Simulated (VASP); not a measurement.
CeTe: single point with r2SCAN+U

CeTe:

```xyz
2
Lattice="0.0000 3.1730 3.1730 3.1730 0.0000 3.1730 3.1730 3.1730 0.0000" Properties=species:S:1:pos:R:3 pbc="T T T"
Ce    3.1730    3.1730    3.1730
Te    0.0000    0.0000    0.0000
```

The cell comes from a database or a generator and needn't be the stable form of this composition.

```
Program             : VASP 6.6.1
Task                : single point
Functional          : r2SCAN
Potentials or basis : VASP PAW PBE potentials, release 64 (Ce, Te)
Cutoff              : 520 eV
k mesh              : 5 × 5 × 5
Occupations         : gaussian, width 0.05 eV
Spin                : collinear spin, typed start
Starting moments    : [1.0, 0.0] μB
Hubbard terms       : Ce f U = 3.0 eV
```

```yaml
Pressure: 1.3 GPa
Band_gap_on_the_k_mesh: none (metal or under the smearing width)
Net_moment: 1.23 μB per cell
Site_moments: Ce +1.07; Te -0.03 μB
Valence_electrons_inside_the_program's_atomic_spheres: Ce 9.68; Te 3.57
```

Levels at points of the mesh, in eV from the Fermi level:
Spin up:
```csv
k point,band 5,band 6,band 7,band 8,band 9,band 10,band 11,band 12,band 13,band 14
"(0.00, 0.00, 0.00)",-13.11,-2.71,-2.71,-2.71,-0.15,-0.15,-0.15,0.42,0.42,0.68
```
Spin down:
```
           k point  band 4  band 5  band 6  band 7  band 8  band 9  band 10  band 11  band 12  band 13
(0.00, 0.00, 0.00)  -18.73  -13.10   -2.53   -2.53   -2.53    0.05     0.05     0.05     0.79     0.79
```

Eigenvalues of the final occupation matrices:
```tsv
site	spin	trace	eigenvalues
site 1 f	1	1.06	0.01 0.01 0.01 0.01 0.34 0.34 0.34
site 1 f	2	0.04	0.00 0.00 0.00 0.00 0.01 0.01 0.01
```

Run time: 79 s on 1 thread of Intel(R) Xeon(R) 6975P-C (Granite Rapids) (shared host), peak memory 0.27 GiB.

Caveat: the magnetic or orbital state may not be the lowest; the PAW data sets were made with another functional, which shifts forces and pressure a little; spin-orbit coupling is left out, which moves the levels of the heavy elements. The state reached can hang on the start; a lower one may exist.
